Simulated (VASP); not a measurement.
A run of VASP 6.6.1 is set up as follows.

INCAR

```
ALGO     = Normal         # electronic algorithm
EDIFF    = 1E-6           # SCF threshold, eV
ENCUT    = 520            # plane-wave cutoff, eV
GGA      = PE             # functional
ISIF     = 2              # what is computed and relaxed
ISMEAR   = 0              # smearing method
LASPH    = T              # aspherical terms in the spheres
LCHARG   = T              # write CHGCAR
LELF     = T              # ELF
LREAL    = F              # projectors in reciprocal space
LVHAR    = T            
LWAVE    = F              # write WAVECAR
NBANDS   = 34             # bands
NELM     = 100            # most SCF steps
PREC     = Accurate       # precision mode
SIGMA    = 0.1            # smearing width, eV
```

File KPOINTS:

```
k-points
0
Gamma
  3 2 1
```

File POSCAR:

```
Ca2As
1.0
   -4.6134310000      0.0000000000      0.0000000000
   -2.6462720000      8.2244530000      0.0000000000
    0.0000000000      0.0000000000    -14.0798720000
Ca As
4 2
Direct
    0.5913978985      0.7880148382      0.6727002916
    0.0532294904      0.9352350849      0.8587617132
    0.6935912077      0.5422495575      0.9249358943
    0.3809692597      0.2989184813      0.8273306036
    0.8715912381      0.2248767182      0.9530803973
    0.1682048814      0.6361985411      0.7538659442
```

Potentials or basis: VASP PAW PBE potentials, release 64 (Ca_sv, As).

Launch:

```sh
$ cat potpaw_PBE.64/Ca_sv/POTCAR potpaw_PBE.64/As/POTCAR > POTCAR
$ mpirun -np 1 vasp_std > vasp.out
```

Q: Estimate the largest force.

A: 1.302 eV/Å.

Q: Predict the band gap on the k mesh.

A: 0.13 eV, indirect (least direct gap 0.46 eV).

Forces on the atoms (eV/Å):
```
Ca  -0.003 -0.148 -0.144
Ca   0.159  0.006  0.109
Ca  -0.359  1.135  0.223
Ca   0.908 -0.851  0.382
As  -0.506  0.230  0.105
As  -0.198 -0.372 -0.675
```

Caveat: the k mesh is coarse (spacing up to 0.48 Å⁻¹), so the values aren't converged.

The PBE single point behind this (6 atoms in its input) needed 2.5 min of wall time on one MPI rank of Intel Xeon Platinum 8488C (Sapphire Rapids). The host was shared with other jobs.
